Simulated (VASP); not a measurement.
Level of theory: PBE GGA, VASP's PBE PAW potentials (set 64) (plane waves; VASP).

A VASP calculation is set up with these files.

INCAR:
```
# general
SYSTEM = NaF
PREC   = Accurate
ENCUT  = 600   # plane-wave cut-off (eV)
LREAL  = .FALSE.   # projection in real space or not
LASPH  = .TRUE.   # aspherical one-centre terms

# electronic loop
EDIFF  = 1E-7
NELM   = 100   # most electronic steps
ALGO   = Normal   # blocked Davidson

# smearing
ISMEAR = 0   # Gaussian
SIGMA  = 0.05

# functional
GGA    = PE

# ions
ISIF   = 2   # forces and stress, cell fixed

# output
LWAVE  = .FALSE.
LCHARG = .FALSE.
```

**POSCAR**
```
NaF
1
    0.0000000000     2.3460490615     2.3929700427
    2.3929700427     0.0000000000     2.3929700427
    2.3929700427     2.3460490615     0.0000000000
Na F
1 1
Direct
  0.0000000000   0.0000000000   0.0000000000
  0.5000000000   0.5000000000   0.5000000000
```

**KPOINTS**
```
Automatic mesh
0
Gamma
10 10 10
0 0 0
```

POTCAR, in this order: Na_pv F (PBE.64 set). Program: vasp_std.

The resulting files:

OSZICAR:
```
       N       E                     dE             d eps       ncg     rms          rms(c)
DAV:   1     0.117305481777E+03    0.11731E+03   -0.88975E+03  2265   0.166E+03
DAV:   2    -0.231061216777E+01   -0.11962E+03   -0.11028E+03  2416   0.381E+02
DAV:   3    -0.939843464446E+01   -0.70878E+01   -0.70664E+01  2550   0.939E+01
DAV:   4    -0.947815532444E+01   -0.79721E-01   -0.79705E-01  2490   0.105E+01
DAV:   5    -0.947904369140E+01   -0.88837E-03   -0.88835E-03  2586   0.115E+00    0.543E+00
DAV:   6    -0.857762081512E+01    0.90142E+00   -0.40127E+00  2675   0.183E+01    0.192E+00
DAV:   7    -0.856440758998E+01    0.13213E-01   -0.33667E-02  2265   0.268E+00    0.106E+00
DAV:   8    -0.856557305562E+01   -0.11655E-02   -0.32629E-02  2262   0.486E+00    0.132E-01
DAV:   9    -0.856660993781E+01   -0.10369E-02   -0.47411E-03  2529   0.733E-01    0.105E-01
DAV:  10    -0.856648805568E+01    0.12188E-03   -0.71213E-04  2346   0.325E-01    0.749E-03
DAV:  11    -0.856648629144E+01    0.17642E-05   -0.19305E-05  2565   0.110E-01    0.352E-03
DAV:  12    -0.856648656648E+01   -0.27504E-06   -0.17356E-06  2364   0.292E-02    0.144E-03
DAV:  13    -0.856648609195E+01    0.47453E-06   -0.35866E-07  2331   0.725E-03    0.529E-04
DAV:  14    -0.856648609746E+01   -0.55043E-08   -0.22708E-08  1344   0.298E-03
   1 F= -.85664861E+01 E0= -.85664861E+01  d E =-.326177E-15
```

**OUTCAR**
```
------------------------ aborting loop because EDIFF is reached ----------------------------------------
  FORCE on cell =-STRESS in cart. coord.  units (eV):
  Direction    XX          YY          ZZ          XY          YZ          ZX
  --------------------------------------------------------------------------------------
  Total       -0.3330356     -0.1359665     -0.3330356      0.0000000     -0.0000000      0.0000000
  in kB      -19.8591014     -8.1077615    -19.8591014      0.0000000     -0.0000000      0.0000000
  external PRESSURE =     -15.9419881 kB  Pullay stress =       0.0000000 kB
  volume of cell :       26.87
      direct lattice vectors                 reciprocal lattice vectors
     0.000000000  2.346049062  2.392970043    -0.208945365  0.213124273  0.208945365
     2.392970043  0.000000000  2.392970043     0.208945365 -0.213124273  0.208945365
     2.392970043  2.346049062  0.000000000     0.208945365  0.213124273 -0.208945365
  FREE ENERGIE OF THE ION-ELECTRON SYSTEM (eV)
  ---------------------------------------------------
  free  energy   TOTEN  =        -8.5664860975 eV

  energy  without entropy=       -8.5664860975  energy(sigma->0) =       -8.56648610
```
(Selected blocks of OUTCAR.)

The compound is NaF in the rock salt structure. This cell was strained or had an atom moved on purpose.
